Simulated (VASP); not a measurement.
# SrC2 (I4/mmm) in VASP: notebook

Runs on SrC2. Level: PBEsol. Tasks: single point, relaxation of shape and atoms at fixed volume.

Program: VASP 6.6.1. These are calculated values, not measurements. Logs are shortened: lines on timing, memory, paths and dates and some standing lists are left out, and cuts for length are marked.

### Step 1. The cell of the first run

Symmetry: I4/mmm, No. 139, tetragonal system. The conventional cell has a = 4.106 Å, b = 4.106 Å, c = 6.792 Å, α = 90.00°, β = 90.00°, γ = 90.00°. Sr (site symmetry 4/mmm) has 10 C at 2.77 to 2.97 Å within 3.6 Å. C (site symmetry 4mm) has 1 C at 1.26 Å within 1.7 Å.

### Step 2. Single point, PBEsol

Contents of INCAR:

```
PREC = Accurate
ENCUT = 520
EDIFF = 1E-7
ISMEAR = 0
SIGMA = 0.05
LREAL = False
LASPH = True
NELM = 80
ALGO = Normal
ISIF = 2
LWAVE = False
LCHARG = False
GGA = PS
NBANDS = 16
```

Contents of KPOINTS:

```
regular mesh
0
Gamma
  12 12 12
```

Contents of POSCAR:

```
SrC2
1.0
   -2.0531684917      2.0531684917      3.3961266980
    2.0531684917     -2.0531684917      3.3961266980
    2.0531684917      2.0531684917     -3.3961266980
Sr C
1 2
Direct
    0.0000000000      0.0000000000      0.0000000000
    0.4071222662      0.4071222662      0.0000000000
    0.5928777338      0.5928777338      0.0000000000
```

Potentials or basis: VASP PAW PBE potentials, release 64 (Sr_sv, C).

The run is started by

```bash
$ cat potpaw_PBE.64/Sr_sv/POTCAR potpaw_PBE.64/C/POTCAR > POTCAR
$ mpirun -np 1 vasp_std > vasp.out
```

OUTCAR:

```text
PREC = Accurate
   ENCUT = 520
   EDIFF = 1E-7
   ISMEAR = 0
   LREAL = False
   LASPH = True
   NELM = 80
   ISIF = 2
   GGA = PS

 ion  position               nearest neighbor table
   1  0.000  0.000  0.000-   2 2.77   3 2.77   3 2.97   2 2.97   3 2.97   3 2.97   3 2.97   2 2.97
                             2 2.97   2 2.97
   2  0.407  0.407  0.000-   3 1.26   1 2.77   1 2.97   1 2.97   1 2.97   1 2.97
   3  0.593  0.593  0.000-   2 1.26   1 2.77   1 2.97   1 2.97   1 2.97   1 2.97

  LATTYP: Found a body centered tetragonal cell.
 ALAT       =     4.1063369834
 C/A-ratio  =     1.6540905979

  Lattice vectors:

 A1 = (  -2.0531684917,   2.0531684917,   3.3961266980)
 A2 = (   2.0531684917,  -2.0531684917,   3.3961266980)
 A3 = (   2.0531684917,   2.0531684917,  -3.3961266980)

Analysis of symmetry for initial positions (statically):
=====================================================================
 Subroutine PRICEL returns:
 Original cell was already a primitive cell.

 Routine SETGRP: Setting up the symmetry group for a
 body centered tetragonal supercell.

 Subroutine GETGRP returns: Found 16 space group operations
 (whereof 16 operations were pure point group operations)
 out of a pool of 16 trial point group operations.

The static configuration has the point symmetry D_4h.

Analysis of symmetry for dynamics (positions and initial velocities):
=====================================================================
 Subroutine PRICEL returns:
 Original cell was already a primitive cell.

 Routine SETGRP: Setting up the symmetry group for a
 body centered tetragonal supercell.

 Subroutine GETGRP returns: Found 16 space group operations
 (whereof 16 operations were pure point group operations)
 out of a pool of 16 trial point group operations.

The dynamic configuration has the point symmetry D_4h.

 Subroutine INISYM returns: Found 16 space group operations
 (whereof 16 operations are pure point group operations),
 and found     1 'primitive' translations

----------------------------------------------------------------------------------------

                                     Primitive cell

  volume of cell :      57.2655

  direct lattice vectors                    reciprocal lattice vectors
    -2.053168492  2.053168492  3.396126698     0.000000000  0.243526044  0.147226545
     2.053168492 -2.053168492  3.396126698     0.243526044  0.000000000  0.147226545
     2.053168492  2.053168492 -3.396126698     0.243526044  0.243526044  0.000000000

  length of vectors
     4.468185119  4.468185119  4.468185119     0.284570887  0.284570887  0.344397834

  position of ions in fractional coordinates (direct lattice)
     0.000000000  0.000000000  0.000000000
     0.407122266  0.407122266  0.000000000
     0.592877734  0.592877734  0.000000000

  ion indices of the primitive-cell ions
   primitive index   ion index
                 1           1
                 2           2
                 3           3

----------------------------------------------------------------------------------------

 KPOINTS: regular mesh

Automatic generation of k-mesh.
 Grid dimensions read from file:
 generate k-points for:   12   12   12

 Generating k-lattice:

  Cartesian coordinates                     Fractional coordinates (reciprocal lattice)
     0.000000000  0.020293837  0.012268879     0.083333333  0.000000000  0.000000000
     0.020293837  0.000000000  0.012268879     0.000000000  0.083333333  0.000000000
     0.020293837  0.020293837  0.000000000     0.000000000  0.000000000  0.083333333

  Length of vectors
     0.023714241  0.023714241  0.028699819

  Shift w.r.t. Gamma in fractional coordinates (k-lattice)
     0.000000000  0.000000000  0.000000000

 Subroutine IBZKPT returns following result:
 ===========================================

 Found    163 irreducible k-points:

 Following reciprocal coordinates:
            Coordinates               Weight
  0.000000  0.000000  0.000000      1.000000
  0.083333 -0.000000  0.000000      8.000000
  0.166667  0.000000  0.000000      8.000000
  0.250000  0.000000  0.000000      8.000000
  0.333333  0.000000  0.000000      8.000000
  0.416667 -0.000000  0.000000      8.000000
[... 16 lines left out ...]
  0.500000  0.166667  0.000000     16.000000
 -0.416667  0.166667 -0.000000     16.000000
 [... further k-points ...]
   k-points           NKPTS =    163   k-points in BZ     NKDIM =    163   number of bands    NBANDS=     16
   number of dos      NEDOS =    301   number of ions     NIONS =      3
   total plane-waves  NPLWV =  46656
   dimension x,y,z NGX =    36 NGY =   36 NGZ =   36
   dimension x,y,z NGXF=    72 NGYF=   72 NGZF=   72
   ions per type =               1   2
   NGX,Y,Z   is equivalent  to a cutoff of  13.39, 13.39, 13.39 a.u.
   NGXF,Y,Z  is equivalent  to a cutoff of  26.79, 26.79, 26.79 a.u.
 SYSTEM =  unknown system
   PREC   = accura    normal or accurate (medium, high low for compatibility)
   ISTART =      0    job   : 0-new  1-cont  2-samecut
   ICHARG =      2    charge: 1-file 2-atom 10-const
   ISPIN  =      1    spin polarized calculation?
   LNONCOLLINEAR =      F non collinear calculations
   LSORBIT =      F    spin-orbit coupling
   LASPH  =      T    aspherical Exc in radial PAW
   ENCUT  =  520.0 eV  38.22 Ry    6.18 a.u.   8.31  8.31  8.31*2*pi/ulx,y,z
   NELM   =     80;   NELMIN=  2; NELMDL= -5     # of ELM steps
   EDIFF  = 0.1E-06   stopping-criterion for ELM
   LREAL  =      F    real-space projection
   EDIFFG = 0.1E-05   stopping-criterion for IOM
   NSW    =      0    number of steps for IOM
   IBRION =     -1    ionic relax: 0-MD 1-quasi-New 2-CG
   NFREE  =      0    steps in history (QN), initial steepest desc. (CG)
   ISIF   =      2    stress and relaxation
   ISYM   =      2    0-nonsym 1-usesym 2-fastsym
   POTIM  = 0.5000    time-step for ionic-motion
   TEBEG  =    0.0;   TEEND  =   0.0 temperature during run
   PSTRESS=    0.0 pullay stress
   NELECT =      18.0000    total number of electrons
   NUPDOWN=      -1.0000    fix difference up-down
   EMIN   =  10.00;   EMAX   =-10.00  energy-range for DOS
   EFERMI =   0.00;   METHOD = LEGACY
   ISMEAR =     0;   SIGMA  =   0.05  broadening in eV -4-tet -1-fermi 0-gaus
   EFERMI_NEDOS =   21; number of points for ismear=-14 and -15
   IALGO  =     38    algorithm
   IMIX   =      4    mixing-type and parameters
     AMIX     =   0.40;   BMIX     =  1.00
     AMIX_MAG =   1.60;   BMIX_MAG =  1.00
  volume/ion in A,a.u.               =      19.09       128.82
  Fermi-wavevector in a.u.,A,eV,Ry     =   1.113101  2.103456 16.857540  1.238994
  Thomas-Fermi vector in A             =   2.249682
   LORBIT       =      0    0 simple, 1 ext, 2 COOP (PROOUT), +10 PAW based schemes
   GGA     = PS    functional components
   LHFCALC =     F    Hartree Fock is set to
   AEXX    =    0.0000 exact exchange contribution
   IVDW    =     0    specifies the selected vdW correction
   LEPSILON=     F    determine dielectric tensor
   LRPA    =     F    only Hartree local field effects (RPA)
 non-spin polarized calculation
 Gauss-broadening in eV      SIGMA  =   0.05
  energy-cutoff  :      520.00
  volume of cell :       57.27
 maximum number of plane-waves:      1565
 NGX is ok and might be reduce to    36
   NGX = 17   NGY = 17   NGZ = 17

 number of electron      18.0000000 magnetization

 Free energy of the ion-electron system (eV)
  ---------------------------------------------------
  ext. energy  EPLUGINS =         0.00000000
  ---------------------------------------------------
  free energy    TOTEN  =       -20.82100179 eV

  energy without entropy =      -20.82100179  energy(sigma->0) =      -20.82100179

 E-fermi :   0.8708     XC(G=0):  -9.1444

 val. band max:        0.5893250879   @ k =  -0.4167  -0.4167   0.4167
 cond. band min:       2.1228522739   @ k =   0.5000   0.5000   0.0000
 fundamental gap:      1.5335271860
 Fermi energy:         0.8707892288

 k-point     1 :       0.0000    0.0000    0.0000
  band No.  band energies     occupation
      1     -32.5519      2.00000
      2     -14.5593      2.00000
      3     -14.5593      2.00000
      4     -14.4497      2.00000
      5     -11.7825      2.00000
      6      -1.7372      2.00000
[... 8 lines left out ...]
     15      10.1155      0.00000
     16      10.4819      0.00000

 k-point     2 :       0.0833   -0.0000    0.0000
  band No.  band energies     occupation
      1     -32.5508      2.00000
      2     -14.5890      2.00000
      3     -14.5587      2.00000
      4     -14.4560      2.00000
      5     -11.7418      2.00000
      6      -2.0431      2.00000
[... 8 lines left out ...]
     15      10.0527      0.00000
     16      10.6118      0.00000

 k-point     3 :       0.1667    0.0000    0.0000
  band No.  band energies     occupation
      1     -32.5478      2.00000
      2     -14.6701      2.00000
      3     -14.5571      2.00000
      4     -14.4690      2.00000
      5     -11.6347      2.00000
      6      -2.3940      2.00000
[... 8 lines left out ...]
     15       9.8447      0.00000
     16      10.1351      0.00000

 k-point     4 :       0.2500    0.0000    0.0000
  band No.  band energies     occupation
      1     -32.5438      2.00000
      2     -14.7759      2.00000
      3     -14.5549      2.00000
      4     -14.4834      2.00000
      5     -11.4960      2.00000
      6      -2.7076      2.00000
[... 8 lines left out ...]
     15       9.2399      0.00000
     16       9.7464      0.00000
[... 324 lines left out ...]
 k-point    22 :       0.4167    0.1667    0.0000
  band No.  band energies     occupation
      1     -32.5336      2.00000
      2     -14.9015      2.00000
      3     -14.6088      2.00000
      4     -14.5177      2.00000
      5     -11.3324      2.00000
      6      -3.0479      2.00000
[... 8 lines left out ...]
     15       8.8341      0.00000
     16       9.3153      0.00000

 k-point    23 :       0.5000    0.1667    0.0000
  band No.  band energies     occupation
      1     -32.5334      2.00000
      2     -14.9140      2.00000
      3     -14.6012      2.00000
      4     -14.5151      2.00000
      5     -11.3286      2.00000
      6      -2.9454      2.00000
[... 8 lines left out ...]
     15       9.2213      0.00000
     16       9.4813      0.00000

 k-point    24 :      -0.4167    0.1667   -0.0000
  band No.  band energies     occupation
      1     -32.5350      2.00000
      2     -14.8883      2.00000
      3     -14.5989      2.00000
      4     -14.5048      2.00000
      5     -11.3615      2.00000
      6      -2.7615      2.00000
[... 8 lines left out ...]
     15       9.6596      0.00000
     16       9.8994      0.00000

 [... further k-points ...]
[... 5 lines left out ...]
  --------------------------------------------------------------------------------------
  -------------------------------------------------------------------------------------
  Total       -0.5304799     -0.5304799     -0.3723968      0.0000000      0.0000000      0.0000000
  in kB      -14.8417973    -14.8417973    -10.4189377      0.0000000      0.0000000      0.0000000
  external PRESSURE =     -13.3675108 kB  Pullay stress =       0.0000000 kB

 VOLUME and BASIS-vectors are now :
 -----------------------------------------------------------------------------
  energy-cutoff  :      520.00
  volume of cell :       57.27
      direct lattice vectors                 reciprocal lattice vectors
    -2.053168492  2.053168492  3.396126698     0.000000000  0.243526044  0.147226545
     2.053168492 -2.053168492  3.396126698     0.243526044  0.000000000  0.147226545
     2.053168492  2.053168492 -3.396126698     0.243526044  0.243526044  0.000000000

 POSITION                                       TOTAL-FORCE (eV/Angst)
 -----------------------------------------------------------------------------------
      0.00000      0.00000      0.00000         0.000000      0.000000      0.000000
      0.00000      0.00000      2.76528        -0.000000     -0.000000     -0.118343
      0.00000      0.00000      4.02698        -0.000000     -0.000000      0.118343
 -----------------------------------------------------------------------------------
    total drift:                                0.000000     -0.000000      0.000000

  FREE ENERGIE OF THE ION-ELECTRON SYSTEM (eV)
  ---------------------------------------------------
  free  energy   TOTEN  =       -20.8210017884 eV

  energy  without entropy=      -20.8210017884  energy(sigma->0) =      -20.82100179
```

Run time: 74 s. Hardware: 1 thread of Intel Xeon 6975P-C (Granite Rapids), shared host; peak memory 0.3 GiB.

What came out:

```yaml
Free_energy: -20.8210 eV
Pressure: -1.3 GPa
Largest_force: 0.118 eV/Å
Band_gap_on_the_k_mesh: 1.53 eV, indirect (least direct gap 2.34 eV)
```

Forces in eV/Å, atoms in the order of the input:
```
Sr   0.000  0.000  0.000
C    0.000  0.000 -0.118
C    0.000  0.000  0.118
```

Levels at points of the mesh, in eV from the valence-band top:
| k point | band 5 | band 6 | band 7 | band 8 | band 9 | band 10 | band 11 | band 12 | band 13 | band 14 |
| --- | --- | --- | --- | --- | --- | --- | --- | --- | --- | --- |
| (0.00, 0.00, 0.00) | -12.37 | -2.33 | -2.19 | -0.85 | -0.85 | 3.43 | 3.43 | 4.52 | 5.26 | 6.67 |
| (0.50, 0.00, 0.00) | -11.83 | -3.77 | -2.16 | -1.66 | -0.34 | 4.78 | 5.86 | 6.37 | 6.99 | 7.22 |
| (0.50, 0.50, 0.00) | -12.20 | -2.78 | -1.91 | -1.18 | -0.81 | 1.53 | 6.00 | 7.33 | 8.49 | 8.74 |
| (0.50, 0.50, 0.50) | -12.22 | -3.67 | -1.23 | -1.23 | -0.02 | 3.27 | 5.87 | 6.86 | 6.86 | 7.31 |

Caveat: the PAW data sets were made with another functional, which shifts forces and pressure a little.

### Step 3. Single point, PBEsol

Contents of INCAR:

```
SYSTEM = SrC2
PREC = Accurate
ENCUT = 520
EDIFF = 1E-7
ISMEAR = 0
SIGMA = 0.05
LREAL = .FALSE.
LASPH = .TRUE.
NELM = 80
ALGO = Normal
ISIF = 2
LWAVE = .FALSE.
LCHARG = .FALSE.
GGA = PS
NBANDS = 16
```

Contents of KPOINTS:

```
regular mesh
0
G
  12 12 12
  0 0 0
```

POSCAR is that of step 2.

Potentials or basis: VASP PAW PBE potentials, release 64 (Sr_sv, C).

The run is started by

```bash
$ cat potpaw_PBE.64/Sr_sv/POTCAR potpaw_PBE.64/C/POTCAR > POTCAR
$ mpirun -np 1 vasp_std > vasp.out
```

It took 73 s on 1 thread of Intel Xeon 6975P-C (Granite Rapids), shared host; peak memory 0.3 GiB.

Results (log left out):

* Free energy: -20.8210 eV
* Pressure: -1.3 GPa
* Largest force: 0.118 eV/Å
* Band gap on the k mesh: 1.53 eV, indirect (least direct gap 2.34 eV)

Forces in eV/Å, atoms in the order of the input:
```
Sr   0.000  0.000  0.000
C    0.000  0.000 -0.118
C    0.000  0.000  0.118
```

Stress tensor (GPa, compression positive):
```
-1.48  0.00  0.00
 0.00 -1.48  0.00
 0.00  0.00 -1.04
```

Levels at points of the mesh, in eV from the valence-band top:
```tsv
k point	band 6	band 7	band 8	band 9	band 10	band 11	band 12	band 13
(0.00, 0.00, 0.00)	-2.33	-2.19	-0.85	-0.85	3.43	3.43	4.52	5.26
(0.50, 0.00, 0.00)	-3.77	-2.16	-1.66	-0.34	4.78	5.86	6.37	6.99
(0.50, 0.50, 0.00)	-2.78	-1.91	-1.18	-0.81	1.53	6.00	7.33	8.49
(0.50, 0.50, 0.50)	-3.67	-1.23	-1.23	-0.02	3.27	5.87	6.86	6.86
```

Caveat: the PAW data sets were made with another functional, which shifts forces and pressure a little. A k mesh can miss the band edges.

### Step 4. Relaxation of shape and atoms at fixed volume, PBEsol

Contents of INCAR:

```
ALGO = Normal
EDIFF = 1E-6
EDIFFG = -0.02
ENCUT = 600
GGA = PS
IBRION = 2
ISIF = 4
ISMEAR = 0
LASPH = T
LCHARG = F
LREAL = F
LWAVE = F
NELM = 80
NSW = 60
PREC = Accurate
SIGMA = 0.05
```

Contents of KPOINTS:

```
k-points
0
Gamma
  12 12 12
```

Contents of POSCAR:

```
SrC2
1.0
   -2.0589888561      2.0589888561      3.3769534454
    2.0589888561     -2.0589888561      3.3769534454
    2.0589888561      2.0589888561     -3.3769534454
Sr C
1 2
Direct
    0.0000000000      0.0000000000      0.0000000000
    0.4060000000      0.4060000000      0.0000000000
    0.5940000000      0.5940000000      0.0000000000
```

The run is started by

```bash
$ cat potpaw_PBE.64/Sr_sv/POTCAR potpaw_PBE.64/C/POTCAR > POTCAR
$ mpirun -np 1 vasp_std > vasp.out
```

It took 2.8 min on 1 thread of Intel Xeon 6975P-C (Granite Rapids), shared host; peak memory 0.33 GiB.

It converged, with:

| Property | Result |
| --- | --- |
| Free energy | -20.8227 eV |
| Energy gained by relaxing | 1.0 meV/atom |
| Ionic steps | 5 |
| Pressure after relaxing | -1.5 GPa |
| Band gap on the k mesh | 1.53 eV, indirect (least direct gap 2.34 eV) |

The path:
| step | energy change (eV) | largest force (eV/Å) | pressure (GPa) | volume (Å³) |
| --- | --- | --- | --- | --- |
| 1 | 0.0000 | 0.5282 | -1.89 | 57.27 |
| 2 | 0.0889 | 4.0633 | 2.78 | 57.27 |
| 3 | -0.0018 | 0.0202 | -1.36 | 57.27 |
| 4 | -0.0029 | 0.0078 | -1.47 | 57.27 |
| 5 | -0.0031 | 0.0009 | -1.54 | 57.27 |

Final structure:
```
Sr C
1.0
    -2.05292    2.05292    3.39694
     2.05292   -2.05292    3.39694
     2.05292    2.05292   -3.39694
Sr C
1 2
Direct
  0.00000 0.00000 0.00000
  0.40703 0.40703 0.00000
  0.59297 0.59297 0.00000
```

Levels at points of the mesh, in eV from the valence-band top:
| k point | band 6 | band 7 | band 8 | band 9 | band 10 | band 11 | band 12 | band 13 |
| --- | --- | --- | --- | --- | --- | --- | --- | --- |
| (0.00, 0.00, 0.00) | -2.33 | -2.19 | -0.85 | -0.85 | 3.43 | 3.43 | 4.52 | 5.26 |
| (0.50, 0.00, 0.00) | -3.77 | -2.16 | -1.66 | -0.34 | 4.77 | 5.85 | 6.37 | 6.99 |
| (0.50, 0.50, 0.00) | -2.78 | -1.91 | -1.18 | -0.81 | 1.53 | 5.99 | 7.33 | 8.49 |
| (0.50, 0.50, 0.50) | -3.68 | -1.23 | -1.23 | -0.02 | 3.27 | 5.87 | 6.84 | 6.84 |

Caveat: the PAW data sets were made with another functional, which shifts forces and pressure a little. PBEsol gaps usually lie below the measured ones, often by a third to a half.
